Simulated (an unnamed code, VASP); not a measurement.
## HfZrSe3S: VASP beside the unnamed code

Aim: how closely do two programs agree when they are given the same cell, functional and k mesh? The structure shown is the start of the unnamed-code relaxation below; VASP solves that cell, so the two are compared at the walk's first step.

Method: plane waves, with VASP 6.6.1 beside it; PBE with D3(BJ), in the unnamed code.

### 1. Set-up

The cell holds 6 atoms: 1 Zr, 3 Se, 1 Hf and 1 S. Its edges and angles: a = 3.748 Å, b = 3.747 Å, c = 45.700 Å, α = 90.0°, β = 90.0°, γ = 120.0°. Vacuum lies along c.

### 2. The unnamed code: relaxation, PBE with D3(BJ)

The unnamed code runs on its PAW soft_1 files.

The two programs are compared at the cell with which this relaxation starts, whose forces are those of its first step.

input.yaml reads:

```yaml
crystal:
  lattice:
    - [3.7475, 0.0, 0.0]
    - [-1.87375, 3.2454302007, 0.0]
    - [0.0, 0.0, 45.7]
  atoms:
    - { symbol: Zr, position: [0.0, 0.0, 0.4332603939] }
    - { symbol: Se, position: [0.3333333333, 0.6666666667, 0.467833698] }
    - { symbol: Se, position: [0.6666666667, 0.3333333333, 0.3986870897] }
    - { symbol: Hf, position: [0.0, 0.0, 0.5684901531] }
    - { symbol: S, position: [0.6666666667, 0.3333333333, 0.6013129103] }
    - { symbol: Se, position: [0.3333333333, 0.6666666667, 0.5356673961] }
  periodic: [true, true, false]
kpoints:
  mp_grid: { grid: [6, 6, 1] }
hamiltonian:
  xc: pbe
  dispersion: d3bj
  pseudopotentials: { kind: paw, paw: { folder: soft_1 } }
scf:
  occupations: { method: fermi_dirac, width: 0.02 }
relax:
  f_tol: 0.01
  max_steps: 100
  cell: {}
```

Launch:

```
dft run input.yaml --threads 4 --pin off --max-ram 17510MiB --backend cpu --events-out ev --progress --plain --runs-dir out
```

Numbers of over 12 decimals in the logs are rounded to 6 here.

What it wrote:

```text
Engine: dft, aarch64-unknown-linux-gnu
Pseudopotentials: kind: paw
Pseudopotential: Zr, paw, valence charge 12, recommended cutoff 420 eV (normal), soft_1/Zr.paw
Pseudopotential: Se, paw, valence charge 16, recommended cutoff 420 eV (normal), soft_1/Se.paw
Pseudopotential: Hf, paw, valence charge 26, recommended cutoff 420 eV (normal), soft_1/Hf.paw
Pseudopotential: S, paw, valence charge 6, recommended cutoff 420 eV (normal), soft_1/S.paw
Functional definition: PBE
  parameter kappa = 0.804
  parameter beta = 0.066725
  exchange = pbe_x(kappa = kappa, mu = beta*pi^2/3)
  correlation = pbe_c(beta = beta)
Crystal: 6 atoms, lattice volume = 555.815 Å³
Basis set: ecut = 420 eV, 10905 PW (Γ), exchange–correlation on 54×54×640 points (8 copies of the dense FFT grid, shifted against one another)
Bands: 56, of which v1, the nominal top of the filled ones, is band 46 counted from 1 (45 counted from 0)
Symmetry: 6 space group operations
Space group: P3m1 (ITA 156), of the structure as read, at distance tolerance 8.2e-5 Å
k-points: 7 of 36 (time reversal used)
Non-local potential: Zr, projectors of the file, l = 0: 3, l = 1: 2, l = 2: 2, l = 3: 1
Non-local potential: Se, projectors of the file, l = 0: 2, l = 1: 2, l = 2: 3, l = 3: 1
Non-local potential: Hf, projectors of the file, l = 0: 3, l = 1: 2, l = 2: 2, l = 3: 3
Non-local potential: S, projectors of the file, l = 0: 2, l = 1: 2, l = 2: 1
PAW form: soft (Blöchl's): semilocal exchange-correlation on the pseudo side does not see the compensation charge
PAW one-centre angular grid: Zr, 590 points (default); XC on 64 Gauss nodes
PAW one-centre angular grid: Se, 590 points (default); XC on 64 Gauss nodes
PAW one-centre angular grid: Hf, 590 points (default); XC on 64 Gauss nodes
PAW one-centre angular grid: S, 110 points (default); XC on 64 Gauss nodes
Initial density: superposition of atomic densities (neutral atoms: chi_scale 0, normalization atom)
Initial wavefunctions: pseudopotential atomic-orbital guess
Functional: x = pbe(κ = 0.804, μ = 0.219515), c = pbe(β = 0.066725)
SCF iter   1: F=—  HF=-37226.582754 eV  |F-HF|=—  |Δ(HF+E_count)|=         —  Δρ=2.21e-2  dr2=4.60e0  ethr=3.10e-3  ⟨swp⟩=11.9  Hψ=2115  notcnv=0  defer=1
preconditioner: auto → Resta (q_TF=auto, 2.022 Å⁻¹)  ε∞=2.0  [insulator: Δε(μ)=0.951 eV  Ē_g=10.496 eV  σ=0.020 eV  W_gap=1.00  n_scr=82 (ndim 8)  ℏωp=10.7 eV  f_vac=0.720  D(μ)=0.00/eV (n_scr^D=0)  ε∞_Penn≈2.0  vacuum switching on, ρ_ref=8.0e-3 e/Å³]
SCF iter   2: F=—  HF=-37225.478183 eV  |F-HF|=—  |Δ(HF+E_count)|=    1.10e0  Δρ=9.67e-3  dr2=1.08e0  ethr=3.10e-3  ⟨swp⟩=4.6  Hψ=885  notcnv=0  defer=27
SCF iter   3: F=—  HF=-37225.410016 eV  |F-HF|=—  |Δ(HF+E_count)|=   6.82e-2  Δρ=5.95e-3  dr2=7.51e-1  ethr=1.18e-3  ⟨swp⟩=4.4  Hψ=711  notcnv=0  defer=27
SCF iter   4: F=—  HF=-37225.351255 eV  |F-HF|=—  |Δ(HF+E_count)|=   5.88e-2  Δρ=3.26e-3  dr2=2.51e-1  ethr=8.17e-4  ⟨swp⟩=4.0  Hψ=696  notcnv=0  defer=25
SCF iter   5: F=—  HF=-37225.336607 eV  |F-HF|=—  |Δ(HF+E_count)|=   1.46e-2  Δρ=1.78e-3  dr2=6.15e-2  ethr=2.72e-4  ⟨swp⟩=4.6  Hψ=636  notcnv=0  defer=25
SCF iter   6: F=—  HF=-37225.336166 eV  |F-HF|=—  |Δ(HF+E_count)|=   4.41e-4  Δρ=1.07e-3  dr2=2.38e-2  ethr=6.68e-5  ⟨swp⟩=3.4  Hψ=639  notcnv=0  defer=29
SCF iter   7: F=—  HF=-37225.335388 eV  |F-HF|=—  |Δ(HF+E_count)|=   7.78e-4  Δρ=5.64e-4  dr2=5.69e-3  ethr=2.59e-5  ⟨swp⟩=2.1  Hψ=452  notcnv=0  defer=29
SCF iter   8: F=—  HF=-37225.335421 eV  |F-HF|=—  |Δ(HF+E_count)|=   3.32e-5  Δρ=1.44e-4  dr2=2.53e-4  ethr=6.18e-6  ⟨swp⟩=2.9  Hψ=575  notcnv=0  defer=29
SCF iter   9: F=—  HF=-37225.335491 eV  |F-HF|=—  |Δ(HF+E_count)|=   6.95e-5  Δρ=7.32e-5  dr2=1.05e-4  ethr=2.75e-7  ⟨swp⟩=3.3  Hψ=751  notcnv=0  defer=29
SCF iter  10: F=—  HF=-37225.335483 eV  |F-HF|=—  |Δ(HF+E_count)|=   7.28e-6  Δρ=2.70e-5  dr2=1.24e-5  ethr=1.15e-7  ⟨swp⟩=3.0  Hψ=520  notcnv=0  defer=29
SCF iter  11: F=—  HF=-37225.335549 eV  |F-HF|=—  |Δ(HF+E_count)|=   6.51e-5  Δρ=1.32e-5  dr2=1.21e-6  ethr=1.35e-8  ⟨swp⟩=3.0  Hψ=828  notcnv=0  defer=29
SCF iter  12: F=—  HF=-37225.335548 eV  |F-HF|=—  |Δ(HF+E_count)|=   2.96e-7  Δρ=4.23e-6  dr2=1.48e-7  ethr=1.31e-9  ⟨swp⟩=3.0  Hψ=814  notcnv=0  defer=29
SCF iter  13: F=—  HF=-37225.335548 eV  |F-HF|=—  |Δ(HF+E_count)|=   5.67e-8  Δρ=1.87e-6  dr2=1.60e-7  ethr=1.09e-10  ⟨swp⟩=6.7  Hψ=1674  notcnv=0
SCF iter  14: F=—  HF=-37225.335548 eV  |F-HF|=—  |Δ(HF+E_count)|=   1.36e-9  Δρ=1.33e-6  dr2=1.57e-7  ethr=1.61e-10  ⟨swp⟩=2.0  Hψ=448  notcnv=0  defer=29
SCF iter  15: F=-37225.335548 eV  HF=-37225.335548 eV  |F-HF|=2.43e-8  |Δ(HF+E_count)|=   7.23e-9  Δρ=6.17e-7  dr2=2.68e-8  ethr=1.09e-10  ⟨swp⟩=3.7  Hψ=1313  notcnv=0
SCF 1 converged in 15 iterations: F = -37225.335548 eV  dr2 = 2.68e-8
[...]
Crystal: 6 atoms, lattice volume = 546.502 Å³
Basis set: ecut = 420 eV, 10725 PW (Γ), exchange–correlation on 54×54×640 points (8 copies of the dense FFT grid, shifted against one another)
iter 1 solved again at ethr=2.78e-6 eV; its pass at ethr=3.10e-3 eV (dr2=2.56e-3 eV) is discarded
SCF iter   1: F=—  HF=-37225.513393 eV  |F-HF|=—  |Δ(HF+E_count)|=         —  Δρ=6.66e-4  dr2=2.49e-3  ethr=2.78e-6  ⟨swp⟩=4.6  Hψ=1754  notcnv=0
preconditioner: auto → LDOS  [insulator: Δε(μ)=0.210 eV  Ē_g=10.565 eV  σ=0.020 eV  W_gap=0.99  n_scr=70 (ndim 8)  ℏωp=10.8 eV  f_vac=0.717  D(μ)=0.07/eV (n_scr^D=2)  ε∞_Penn≈2.0  β→1.0]
SCF iter   2: F=—  HF=-37225.513890 eV  |F-HF|=—  |Δ(HF+E_count)|=   4.97e-4  Δρ=3.51e-4  dr2=5.44e-3  ethr=2.71e-6  ⟨swp⟩=4.1  Hψ=803  notcnv=0  defer=1
SCF iter   3: F=—  HF=-37225.513411 eV  |F-HF|=—  |Δ(HF+E_count)|=   4.80e-4  Δρ=1.93e-4  dr2=1.67e-3  ethr=2.71e-6  ⟨swp⟩=3.4  Hψ=634  notcnv=0  defer=1
SCF iter   4: F=—  HF=-37225.513251 eV  |F-HF|=—  |Δ(HF+E_count)|=   1.60e-4  Δρ=7.56e-5  dr2=1.97e-4  ethr=1.81e-6  ⟨swp⟩=2.4  Hψ=506  notcnv=0
SCF iter   5: F=—  HF=-37225.513329 eV  |F-HF|=—  |Δ(HF+E_count)|=   7.79e-5  Δρ=2.89e-5  dr2=8.31e-6  ethr=2.14e-7  ⟨swp⟩=3.0  Hψ=540  notcnv=0
SCF iter   6: F=—  HF=-37225.513328 eV  |F-HF|=—  |Δ(HF+E_count)|=   4.07e-7  Δρ=1.18e-5  dr2=1.38e-6  ethr=9.03e-9  ⟨swp⟩=3.0  Hψ=625  notcnv=0
SCF iter   7: F=-37225.513328 eV  HF=-37225.513328 eV  |F-HF|=3.65e-7  |Δ(HF+E_count)|=   1.83e-7  Δρ=4.43e-6  dr2=4.32e-7  ethr=5.32e-10  ⟨swp⟩=7.0  Hψ=1741  notcnv=0
SCF 5 converged in 7 iterations: F = -37225.513328 eV  dr2 = 4.32e-7
relax step   5: F+E_penalty+E_count = -37225.51332797 eV  Δ(F+E_penalty+E_count) = -1.113e-3 eV  max|allowed force component| = 3.487e-2 eV/Å  Δτ_max = 0.0240 Å  P = -0.052 N/m  Ω = 546.502 Å³  energy of the carried Pulay correction = +2.972e-4 eV  fix = [c, alpha, beta]  reactions: c -0.000 N/m  (7 SCF iters, dr2 threshold 4.90e-7 eV, accepted)
[...]
relax step   6: F+E_penalty+E_count = -37225.51340065 eV  Δ(F+E_penalty+E_count) = -7.268e-5 eV  max|allowed force component| = 3.944e-3 eV/Å  Δτ_max = 0.0051 Å  P = -0.030 N/m  Ω = 546.731 Å³  energy of the carried Pulay correction = +2.898e-4 eV  fix = [c, alpha, beta]  reactions: c -0.000 N/m  (7 SCF iters, dr2 threshold 7.60e-8 eV, accepted)
[...]
relax step   7: F+E_penalty+E_count = -37225.51311629 eV  Δ(F+E_penalty+E_count) = +2.844e-4 eV  max|allowed force component| = 3.958e-3 eV/Å  Δτ_max = 0.0000 Å  P = -0.031 N/m  Ω = 546.731 Å³  fix = [c, alpha, beta]  reactions: c -0.000 N/m  stress off target by 3.14e-2 N/m on what of the cell is left free  SCF on the basis re-selected at this cell (its energy is not comparable with the rows above)  (10 SCF iters)
basis re-selected at this cell: Δ(F+E_penalty+E_count) = +2.844e-4 eV, ΔP = -0.001 N/m vs the last step (what re-selecting the basis moved, of the pressure what is left beyond the Pulay correction that the steps carried, after the strain that the cell walked since its last selection, with what the two solves' SCF thresholds leave and, on support functions, any second-order correction that the steps lacked; it is no measure of the basis error at this ecutwfc). The dense FFT grid was sized anew with the basis: this SCF ran on 25×25×320 points, the steps before it on 27×27×320, so part of this shift can come from that change (see relax.cell in the input reference). [rest of the remark cut]
SCF converged after 10 iterations
Free energy (F): -37225.513116 eV
Harris-Foulkes:  -37225.513116 eV  (|F-HF|=8.73e-11)
Internal energy: -37225.512950 eV  (E = F + TS)
E sigma→0 (E₀):  -37225.513033 eV
Entropy (-TS):   -0.000166 eV (-0.028 meV/atom)
Fermi energy:    -5.297088 eV
--- Per-component energies (eV) ---
  E_band       = -2831.484391
  E_kinetic    = 1159.141922
  E_local      = -497836.702970  (includes V_loc(G=0)·N_el)
  E_nonlocal   = -895.747397
  E_hartree    = 248129.883424
  E_xc         = -766.282686
  E_vxc        = -792.352089  (∫ρ·V_xc dr)
  E_paw        = -17658.958819  (= ΣΔE_a)
  E_vpaw       = -725.589742  (= ΣTr[D̂ρ^β])
  E_aug_tail   = -0.001070  (compensation charges beyond the density's cutoff)
  E_ewald      = 230644.941735
  E_disp       = -1.787091  (pairwise vdW)
  E_smearing   = -0.000166  (= −TS)
  E_closure    = -0.000000  (closes the sum)
  Σ components = -37225.513116   (vs F -37225.513116, Δ=0.00e0)
--- Forces (eV/Å), atoms counted from 1 ---
  atom   1  Zr     0.00000000     0.00000000     0.00224131
  atom   2  Se     0.00000000     0.00000000    -0.00395758
  atom   3  Se     0.00000000    -0.00000000     0.00211880
  atom   4  Hf     0.00000000    -0.00000000     0.00081188
  atom   5  S      0.00000000    -0.00000000    -0.00140662
  atom   6  Se     0.00000000     0.00000000     0.00019197
  max |Σ_I F_I| component: 2.40e-7 eV/Å
--- 2D stress c σ (N/m, compression-positive) ---
       -0.031431      -0.000000      -0.000000
       -0.000000      -0.031431      -0.000000
       -0.000000      -0.000000      -0.000000
  P = ½ c Tr σ = -0.0314 N/m
--- Relaxed structure (6 steps of the walk, 6 accepted, 1 SCFs on fresh bases) ---
  F+E_penalty+E_count = -37225.51311629 eV   max|allowed force component| = 3.958e-3 eV/Å   (the final SCF, on the basis selected at the relaxed cell)
  cell:  # Å, volume = 546.7314 Å³
    - [3.716752, -2.2758130650080775e-18, 0]
    - [-1.858376, 3.218802, 0]
    - [0, 0, 45.7]
  atoms:
    - { symbol: Zr, position: [0, 0, 0.428240] }
    - { symbol: Se, position: [0.333333, 0.666667, 0.463322] }
    - { symbol: Se, position: [0.666667, 0.333333, 0.392996] }
    - { symbol: Hf, position: [0, 0, 0.575236] }
    - { symbol: S, position: [0.666667, 0.333333, 0.605480] }
    - { symbol: Se, position: [0.333333, 0.666667, 0.539977] }
```

Run time: 45 s. Hardware: 4 threads of Arm Neoverse V2, shared host; peak memory 1.1 GiB.

### 3. VASP: single point, PBE with D3(BJ), start cell

The same cell, functional, mesh and smearing now go to VASP, with its own data sets.

Lines of VASP's logs that name or quote its potential files are left out.

INCAR reads:

```
SYSTEM = HfZrSe3S
PREC = Accurate
ENCUT = 400
EDIFF = 1E-06
NELM = 120
ISMEAR = -1
SIGMA = 0.02
LREAL = .FALSE.
ALGO = Normal
GGA = PE
IVDW = 12
NBANDS = 29
LASPH = .TRUE.
LORBIT = 11
LWAVE = .FALSE.
LCHARG = .FALSE.
ISIF = 2
LDIPOL = .TRUE.
IDIPOL = 3
DIPOL = 0.5 0.5 0.501
LVHAR = .TRUE.
GGA_COMPAT = .FALSE.
EFERMI = MIDGAP
NELMDL = -8
KPAR = 2
```

POSCAR reads:

```
HfZrSe3S
1.0
    3.7475000000      0.0000000000      0.0000000000
   -1.8737500000      3.2454300000      0.0000000000
    0.0000000000      0.0000000000     45.7000000000
Zr Se Hf S
1 3 1 1
Direct
    0.0000000000      0.0000000000      0.4332603939
    0.3333333333      0.6666666667      0.4678336980
    0.6666666667      0.3333333333      0.3986870897
    0.3333333333      0.6666666667      0.5356673961
    0.0000000000      0.0000000000      0.5684901532
    0.6666666667      0.3333333333      0.6013129103
```

KPOINTS reads:

```
Automatic mesh
0
Gamma
6 6 1
0 0 0
```

The projector-augmented-wave data sets are Zr_sv, Se, Hf_pv and S (PBE family, release 64).

Launch:

```
mpirun -np 2 vasp_std
```

What it wrote:

```text
[banner, memory and clock lines left out]
running    2 mpi-ranks, on    1 nodes
 distrk:  each k-point on    1 cores,    2 groups
 distr:  one band on    1 cores,    1 groups

 POSCAR found type information on POSCAR ZrSeHfS
 POSCAR found :  4 types and       6 ions
 LDA part: xc-table for (Slater+PW92), standard interpolation
 POSCAR, INCAR and KPOINTS ok, starting setup
 FFT: planning ... GRIDC
 FFT: planning ... GRID_SOFT
 FFT: planning ... GRID
 WAVECAR not read
 entering main loop
       N       E                     dE             d eps       ncg     rms          rms(c)
DAV:   1     0.341500910615E+03    0.34150E+03   -0.16946E+04   510   0.963E+02
DAV:   2     0.242607118190E+01   -0.33907E+03   -0.33247E+03   565   0.234E+02
DAV:   3    -0.416649780625E+02   -0.44091E+02   -0.43785E+02   559   0.843E+01
DAV:   4    -0.444440089759E+02   -0.27790E+01   -0.27695E+01   660   0.181E+01
DAV:   5    -0.444993702597E+02   -0.55361E-01   -0.55326E-01   615   0.236E+00
DAV:   6    -0.445003527909E+02   -0.98253E-03   -0.98232E-03   604   0.347E-01
DAV:   7    -0.445003804196E+02   -0.27629E-04   -0.27625E-04   631   0.563E-02
DAV:   8    -0.445003816056E+02   -0.11860E-05   -0.11857E-05   628   0.107E-02    0.465E+01
DAV:   9    -0.413415472628E+02    0.31588E+01   -0.11191E+01   436   0.142E+01    0.332E+01
DAV:  10    -0.412955561319E+02    0.45991E-01   -0.35219E+00   520   0.897E+00    0.359E+00
DAV:  11    -0.412115850097E+02    0.83971E-01   -0.78773E-01   467   0.445E+00    0.311E+00
DAV:  12    -0.412040823574E+02    0.75027E-02   -0.14882E-01   499   0.215E+00    0.870E-01
DAV:  13    -0.412040584452E+02    0.23912E-04   -0.20825E-02   479   0.728E-01    0.451E-01
DAV:  14    -0.412039984418E+02    0.60003E-04   -0.40595E-03   498   0.266E-01    0.253E-01
[...]
DAV:  21    -0.412042220021E+02   -0.41920E-04   -0.14105E-06   335   0.456E-03    0.396E-03
DAV:  22    -0.412042893285E+02   -0.67326E-04   -0.71918E-06   388   0.760E-03    0.248E-03
DAV:  23    -0.412043054254E+02   -0.16097E-04   -0.55998E-07   285   0.290E-03    0.147E-03
DAV:  24    -0.412043303957E+02   -0.24970E-04   -0.56505E-07   277   0.278E-03    0.981E-04
DAV:  25    -0.412043404624E+02   -0.10067E-04   -0.28927E-07   280   0.161E-03    0.698E-04
DAV:  26    -0.412043500573E+02   -0.95949E-05   -0.11091E-07   251   0.108E-03    0.513E-04
DAV:  27    -0.412043583285E+02   -0.82711E-05   -0.23408E-07   277   0.101E-03    0.405E-04
DAV:  28    -0.412043592178E+02   -0.88936E-06   -0.15442E-08   218   0.436E-04
   1 F= -.43041354E+02 E0= -.43041349E+02  d E =-.892684E-05
```

(Part 1 of 2 ends here.)

[Lines on the potential files, build, host, timing and source positions are cut from VASP's logs without a mark.]

[Logs are printed without paths, hosts, clocks, repeated set-up lines and the standing remarks that a program may print on its own settings, such as how far it seeks lower states.]

[Hosts, paths, dates, database ids (printed as entryN), source tags and the programs' standing remarks are cut or masked in the printed files.]

[VASP runs that did not converge can be left out without a line of their own.]
